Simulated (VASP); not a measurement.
Calculation: r2SCAN meta-GGA, VASP's PBE PAW potentials (set 64) (plane waves; VASP 6.6.1).

Gaps are without spin-orbit coupling.

- volume per atom: 11.30 Å³/atom
- band gap (over mesh and band path): 4.58 eV
- smallest direct gap (over mesh and band path): 4.68 eV

Which relaxed crystal gives these values?
A. AgI, P6_3mc (186)
B. BaF2, Fm-3m (225)
C. CsCl, Pm-3m (221)
D. ZrO2, P4_2/nmc (137)

D, ZrO2, P4_2/nmc (137)
